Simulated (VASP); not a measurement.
# BiN in VASP: a series of runs

Runs on BiN. Level: RPBE. Tasks: single point.

Program: VASP 6.6.1. These are calculated values, not measurements. Logs are shortened: lines on timing, memory, paths and dates and some standing lists are left out, and cuts for length are marked.

### Step 1. The cell of the first run

The typed cell holds 2 atoms: a = 3.665 Å, b = 3.665 Å, c = 3.665 Å, α = 60.00°, β = 60.00°, γ = 60.00°.

### Step 2. Single point, RPBE

Input file INCAR:

```
ALGO = Normal ; EDIFF = 1E-7
ENCUT = 520 ; GGA = RP
ISIF = 2 ; ISMEAR = 0
LASPH = T ; LCHARG = F
LREAL = F ; LWAVE = F
NBANDS = 17 ; NELM = 100
PREC = Accurate ; SIGMA = 0.02
```

Input file KPOINTS:

```
k-points
0
Gamma
  10 10 10
```

Input file POSCAR:

```
BiN
1.0
    1.8325923561      1.0580491441      2.9924281400
   -1.8325923561      1.0580491441      2.9924281400
    0.0000000000     -2.1160939262      2.9924296823
Bi N
1 1
Direct
    0.5000000000      0.5000000000      0.5000000000
    0.0000000000      0.0000000000      0.0000000000
```

Potentials or basis: VASP PAW PBE potentials, release 64 (Bi_d, N).

Command:

```console
> cat potpaw_PBE.64/Bi_d/POTCAR potpaw_PBE.64/N/POTCAR > POTCAR
> mpirun -np 1 vasp_std > vasp.out
```

OUTCAR:

```text
EDIFF = 1E-7
   ENCUT = 520
   GGA = RP
   ISIF = 2
   ISMEAR = 0
   LASPH = T
   LREAL = F
   NELM = 100
   PREC = Accurate

 ion  position               nearest neighbor table
   1  0.500  0.500  0.500-   2 2.59   2 2.59   2 2.59   2 2.59   2 2.59   2 2.59
   2  0.000  0.000  0.000-   1 2.59   1 2.59   1 2.59   1 2.59   1 2.59   1 2.59

  LATTYP: Found a trigonal (rhomboedric) cell.
 ALAT       =     3.6650360036
 COS(alpha) =     0.4999594243

  Lattice vectors:

 A1 = (   1.8325923561,   1.0580491441,   2.9924281400)
 A2 = (  -1.8325923561,   1.0580491441,   2.9924281400)
 A3 = (   0.0000000000,  -2.1160939262,   2.9924296823)

Analysis of symmetry for initial positions (statically):
=====================================================================
 Subroutine PRICEL returns:
 Original cell was already a primitive cell.

 Routine SETGRP: Setting up the symmetry group for a
 trigonal (rhombohedral) supercell.

 Subroutine GETGRP returns: Found 12 space group operations
 (whereof 12 operations were pure point group operations)
 out of a pool of 12 trial point group operations.

The static configuration has the point symmetry D_3d.

Analysis of symmetry for dynamics (positions and initial velocities):
=====================================================================
 Subroutine PRICEL returns:
 Original cell was already a primitive cell.

 Routine SETGRP: Setting up the symmetry group for a
 trigonal (rhombohedral) supercell.

 Subroutine GETGRP returns: Found 12 space group operations
 (whereof 12 operations were pure point group operations)
 out of a pool of 12 trial point group operations.

The dynamic configuration has the point symmetry D_3d.

 Subroutine INISYM returns: Found 12 space group operations
 (whereof 12 operations are pure point group operations),
 and found     1 'primitive' translations

----------------------------------------------------------------------------------------

                                     Primitive cell

  volume of cell :      34.8134

  direct lattice vectors                    reciprocal lattice vectors
     1.832592356  1.058049144  2.992428140     0.272837545  0.157522884  0.111392164
    -1.832592356  1.058049144  2.992428140    -0.272837545  0.157522884  0.111392164
     0.000000000 -2.116093926  2.992429682     0.000000000 -0.315045606  0.111392394

[... 80 lines left out ...]
   LASPH  =      T    aspherical Exc in radial PAW
   ENCUT  =  520.0 eV  38.22 Ry    6.18 a.u.   6.81  6.81  6.81*2*pi/ulx,y,z
   NELM   =    100;   NELMIN=  2; NELMDL= -5     # of ELM steps
   EDIFF  = 0.1E-06   stopping-criterion for ELM
   LREAL  =      F    real-space projection
   EDIFFG = 0.1E-05   stopping-criterion for IOM
   NSW    =      0    number of steps for IOM
   IBRION =     -1    ionic relax: 0-MD 1-quasi-New 2-CG
   NFREE  =      0    steps in history (QN), initial steepest desc. (CG)
   ISIF   =      2    stress and relaxation
   ISYM   =      2    0-nonsym 1-usesym 2-fastsym
   POTIM  = 0.5000    time-step for ionic-motion
   TEBEG  =    0.0;   TEEND  =   0.0 temperature during run
   PSTRESS=    0.0 pullay stress
   NELECT =      20.0000    total number of electrons
   NUPDOWN=      -1.0000    fix difference up-down
   EMIN   =  10.00;   EMAX   =-10.00  energy-range for DOS
   EFERMI =   0.00;   METHOD = LEGACY
   ISMEAR =     0;   SIGMA  =   0.02  broadening in eV -4-tet -1-fermi 0-gaus
   EFERMI_NEDOS =   21; number of points for ismear=-14 and -15
   IALGO  =     38    algorithm
   IMIX   =      4    mixing-type and parameters
     AMIX     =   0.40;   BMIX     =  1.00
     AMIX_MAG =   1.60;   BMIX_MAG =  1.00
  volume/ion in A,a.u.               =      17.41       117.47
  Fermi-wavevector in a.u.,A,eV,Ry     =   1.360931  2.571787 25.199802  1.852133
  Thomas-Fermi vector in A             =   2.487551
   LORBIT       =      0    0 simple, 1 ext, 2 COOP (PROOUT), +10 PAW based schemes
   GGA     = RP    functional components
   LHFCALC =     F    Hartree Fock is set to
   AEXX    =    0.0000 exact exchange contribution
   IVDW    =     0    specifies the selected vdW correction
   LEPSILON=     F    determine dielectric tensor
   LRPA    =     F    only Hartree local field effects (RPA)
 non-spin polarized calculation
 Gauss-broadening in eV      SIGMA  =   0.02
  energy-cutoff  :      520.00
  volume of cell :       34.81
 maximum number of plane-waves:       960
   NGX = 13   NGY = 13   NGZ = 13

 number of electron      20.0000008 magnetization

 Free energy of the ion-electron system (eV)
  ---------------------------------------------------
  ext. energy  EPLUGINS =         0.00000000
  ---------------------------------------------------
  free energy    TOTEN  =        -9.87477468 eV

  energy without entropy =       -9.87477468  energy(sigma->0) =       -9.87477468

 E-fermi :   8.5177     XC(G=0): -10.9968

 val. band max:        8.4367443579   @ k =  -0.4000   0.1000  -0.0000
 cond. band min:       8.5985665716   @ k =   0.5000   0.4000   0.4000
 fundamental gap:      0.1618222137
 Fermi energy:         8.5176891325

 k-point     1 :       0.0000    0.0000    0.0000
  band No.  band energies     occupation
      1     -14.6354      2.00000
      2     -14.6354      2.00000
      3     -14.6354      2.00000
      4     -14.5499      2.00000
      5     -14.5499      2.00000
      6      -7.5967      2.00000
[... 457 lines left out ...]
      4     -14.5511      2.00000
      5     -14.5129      2.00000
      6      -5.4973      2.00000
[... 9 lines left out ...]
     16      23.7074      0.00000
     17      24.1114      0.00000

 [... further k-points ...]

------------------------ aborting loop because EDIFF is reached ----------------------------------------

  FORCE on cell =-STRESS in cart. coord.  units (eV):
  Direction    XX          YY          ZZ          XY          YZ          ZX
  --------------------------------------------------------------------------------------
  -------------------------------------------------------------------------------------
  Total        0.0050194      0.0050194      0.0065823      0.0000000      0.0000000      0.0000000
  in kB        0.2310000      0.2310000      0.3029318      0.0000000      0.0000000      0.0000000
  external PRESSURE =       0.2549773 kB  Pullay stress =       0.0000000 kB

 VOLUME and BASIS-vectors are now :
 -----------------------------------------------------------------------------
  energy-cutoff  :      520.00
  volume of cell :       34.81
      direct lattice vectors                 reciprocal lattice vectors
     1.832592356  1.058049144  2.992428140     0.272837545  0.157522884  0.111392164
    -1.832592356  1.058049144  2.992428140    -0.272837545  0.157522884  0.111392164
     0.000000000 -2.116093926  2.992429682     0.000000000 -0.315045606  0.111392394

 POSITION                                       TOTAL-FORCE (eV/Angst)
 -----------------------------------------------------------------------------------
      0.00000      0.00000      4.48864         0.000000      0.000000      0.000000
      0.00000      0.00000      0.00000        -0.000000     -0.000000     -0.000000
 -----------------------------------------------------------------------------------
    total drift:                               -0.000000     -0.000000      0.000000

  FREE ENERGIE OF THE ION-ELECTRON SYSTEM (eV)
  ---------------------------------------------------
  free  energy   TOTEN  =        -9.8747746843 eV

  energy  without entropy=       -9.8747746842  energy(sigma->0) =       -9.87477468
```

OSZICAR:

```text
N       E                     dE             d eps       ncg     rms          rms(c)
DAV:   1     0.152787856801E+03    0.15279E+03   -0.10937E+04  3952   0.146E+03
DAV:   2    -0.469336254041E-01   -0.15283E+03   -0.14739E+03  4314   0.357E+02
DAV:   3    -0.116962914335E+02   -0.11649E+02   -0.11500E+02  4595   0.963E+01
DAV:   4    -0.119785745122E+02   -0.28228E+00   -0.28205E+00  5354   0.154E+01
DAV:   5    -0.119850034833E+02   -0.64290E-02   -0.64284E-02  5193   0.222E+00    0.837E+00
DAV:   6    -0.102296095771E+02    0.17554E+01   -0.19777E+01  5659   0.226E+01    0.480E+00
DAV:   7    -0.987674279289E+01    0.35287E+00   -0.22228E+00  4645   0.759E+00    0.172E+00
DAV:   8    -0.992818817790E+01   -0.51445E-01   -0.49852E-01  4090   0.494E+00    0.272E+00
DAV:   9    -0.987418272717E+01    0.54005E-01   -0.17250E-01  4133   0.248E+00    0.296E-01
DAV:  10    -0.987464768159E+01   -0.46495E-03   -0.37960E-03  5121   0.447E-01    0.103E-01
DAV:  11    -0.987477770125E+01   -0.13002E-03   -0.18961E-04  4619   0.118E-01    0.330E-02
DAV:  12    -0.987477593029E+01    0.17710E-05   -0.15988E-05  5134   0.302E-02    0.858E-03
DAV:  13    -0.987477488240E+01    0.10479E-05   -0.10224E-06  4456   0.901E-03    0.222E-03
DAV:  14    -0.987477477113E+01    0.11127E-06   -0.58216E-08  4011   0.170E-03    0.156E-03
DAV:  15    -0.987477466786E+01    0.10328E-06   -0.35900E-08  2375   0.140E-03    0.147E-04
DAV:  16    -0.987477468428E+01   -0.16420E-07   -0.49786E-09  2202   0.794E-04
   1 F= -.98747747E+01 E0= -.98747747E+01  d E =-.382435E-10
```

It took 52 s on 1 thread of Intel Xeon Platinum 8488C (Sapphire Rapids), shared host; peak memory 0.2 GiB.

What came out:

* Free energy: -9.8748 eV
* Pressure: 0.0 GPa
* Band gap on the k mesh: 0.16 eV

Caveat: the PAW data sets were made with another functional, which shifts forces and pressure a little; spin-orbit coupling is left out, which moves the levels of the heavy elements. A k mesh can miss the band edges.

### Step 3. Single point, RPBE

Input file INCAR:

```
ALGO = Normal ; EDIFF = 1E-6
ENCUT = 520 ; GGA = RP
ISIF = 2 ; ISMEAR = 0
LASPH = True ; LCHARG = True
LELF = True ; LREAL = False
LVHAR = True ; LWAVE = False
NBANDS = 17 ; NELM = 100
PREC = Accurate ; SIGMA = 0.02
```

Input file KPOINTS:

```
k-points
0
Gamma
  12 12 12
```

Input file POSCAR:

```
BiN
1.0
    1.8319076816      1.0576538467      2.9915224909
   -1.8319076816      1.0576538467      2.9915224909
    0.0000000000     -2.1153033327      2.9915240326
Bi N
1 1
Direct
    0.5000000000      0.5000000000      0.5000000000
    0.0000000000      0.0000000000      0.0000000000
```

Potentials or basis: VASP PAW PBE potentials, release 64 (Bi_d, N).

Command:

```console
> cat potpaw_PBE.64/Bi_d/POTCAR potpaw_PBE.64/N/POTCAR > POTCAR
> mpirun -np 1 vasp_std > vasp.out
```

OUTCAR:

```text
EDIFF = 1E-6
   ENCUT = 520
   GGA = RP
   ISIF = 2
   ISMEAR = 0
   LASPH = True
   LREAL = False
   NELM = 100
   PREC = Accurate

 ion  position               nearest neighbor table
   1  0.500  0.500  0.500-   2 2.59   2 2.59   2 2.59   2 2.59   2 2.59   2 2.59
   2  0.000  0.000  0.000-   1 2.59   1 2.59   1 2.59   1 2.59   1 2.59   1 2.59

  LATTYP: Found a face centered cubic cell.
 ALAT       =     5.1814523499

  Lattice vectors:

 A1 = (   1.8319076816,   1.0576538467,   2.9915224909)
 A2 = (  -1.8319076816,   1.0576538467,   2.9915224909)
 A3 = (   0.0000000000,  -2.1153033327,   2.9915240326)

Analysis of symmetry for initial positions (statically):
=====================================================================
 Subroutine PRICEL returns:
 Original cell was already a primitive cell.

 Routine SETGRP: Setting up the symmetry group for a
 face centered cubic supercell.

 Subroutine GETGRP returns: Found 48 space group operations
 (whereof 48 operations were pure point group operations)
 out of a pool of 48 trial point group operations.

The static configuration has the point symmetry O_h .

[... 158 lines left out ...]
  energy without entropy =       -9.87541159  energy(sigma->0) =       -9.87541159

 E-fermi :   8.5460     XC(G=0): -11.0034

 val. band max:        8.4674178011   @ k =  -0.2500   0.1667  -0.0000
 cond. band min:       8.6246516289   @ k =  -0.4167   0.0833   0.0000
 fundamental gap:      0.1572338277
 Fermi energy:         8.5459774888

 k-point     1 :       0.0000    0.0000    0.0000
  band No.  band energies     occupation
      1     -14.6306      2.00000
      2     -14.6306      2.00000
      3     -14.6305      2.00000
      4     -14.5449      2.00000
      5     -14.5449      2.00000
      6      -7.5905      2.00000
[... 457 lines left out ...]
      4     -14.5400      2.00000
      5     -14.5239      2.00000
      6      -4.9950      2.00000
[... 9 lines left out ...]
     16      21.4066      0.00000
     17      23.2327      0.00000

 [... further k-points ...]

------------------------ aborting loop because EDIFF is reached ----------------------------------------

  FORCE on cell =-STRESS in cart. coord.  units (eV):
  Direction    XX          YY          ZZ          XY          YZ          ZX
  --------------------------------------------------------------------------------------
  -------------------------------------------------------------------------------------
  Total       -0.0016045     -0.0016045     -0.0016045      0.0000000     -0.0000000      0.0000000
  in kB       -0.0739198     -0.0739198     -0.0739213      0.0000000     -0.0000000      0.0000000
  external PRESSURE =      -0.0739203 kB  Pullay stress =       0.0000000 kB

 VOLUME and BASIS-vectors are now :
 -----------------------------------------------------------------------------
  energy-cutoff  :      520.00
  volume of cell :       34.78
      direct lattice vectors                 reciprocal lattice vectors
     1.831907682  1.057653847  2.991522491     0.272939518  0.157581758  0.111425887
    -1.831907682  1.057653847  2.991522491    -0.272939518  0.157581758  0.111425887
     0.000000000 -2.115303333  2.991524033     0.000000000 -0.315163354  0.111426117

 POSITION                                       TOTAL-FORCE (eV/Angst)
 -----------------------------------------------------------------------------------
      0.00000      0.00000      4.48728        -0.000000      0.000000     -0.000000
      0.00000      0.00000      0.00000         0.000000     -0.000000      0.000000
 -----------------------------------------------------------------------------------
    total drift:                               -0.000000     -0.000000      0.000000

  FREE ENERGIE OF THE ION-ELECTRON SYSTEM (eV)
  ---------------------------------------------------
  free  energy   TOTEN  =        -9.8754115864 eV

  energy  without entropy=       -9.8754115864  energy(sigma->0) =       -9.87541159
```

OSZICAR:

```text
N       E                     dE             d eps       ncg     rms          rms(c)
DAV:   1     0.151275037307E+03    0.15128E+03   -0.10927E+04  2472   0.147E+03
DAV:   2    -0.365276477336E+00   -0.15164E+03   -0.14649E+03  2732   0.357E+02
DAV:   3    -0.117181414638E+02   -0.11353E+02   -0.11192E+02  2910   0.951E+01
DAV:   4    -0.119790271696E+02   -0.26089E+00   -0.26071E+00  3272   0.150E+01
DAV:   5    -0.119848070064E+02   -0.57798E-02   -0.57794E-02  3245   0.213E+00    0.837E+00
DAV:   6    -0.102203553955E+02    0.17645E+01   -0.19681E+01  3507   0.226E+01    0.481E+00
DAV:   7    -0.987776301716E+01    0.34259E+00   -0.23850E+00  2867   0.757E+00    0.171E+00
DAV:   8    -0.992606455741E+01   -0.48302E-01   -0.44470E-01  2591   0.493E+00    0.276E+00
DAV:   9    -0.987504315543E+01    0.51021E-01   -0.12081E-01  2625   0.234E+00    0.295E-01
DAV:  10    -0.987532078162E+01   -0.27763E-03   -0.33666E-03  3287   0.416E-01    0.107E-01
DAV:  11    -0.987541289620E+01   -0.92115E-04   -0.28567E-04  2734   0.138E-01    0.228E-02
DAV:  12    -0.987541241138E+01    0.48482E-06   -0.11400E-05  3362   0.238E-02    0.676E-03
DAV:  13    -0.987541158642E+01    0.82496E-06   -0.10602E-06  2162   0.847E-03
   1 F= -.98754116E+01 E0= -.98754116E+01  d E =-.610572E-10
```

It took 32 s on 1 thread of Intel Xeon Platinum 8488C (Sapphire Rapids), shared host; peak memory 0.18 GiB.

Results:

- Free energy: -9.8754 eV
- Pressure: 0.0 GPa
- Band gap on the k mesh: 0.16 eV (least direct gap 0.22 eV)

Caveat: the PAW data sets were made with another functional, which shifts forces and pressure a little; spin-orbit coupling is left out, which moves the levels of the heavy elements. A k mesh can miss the band edges.
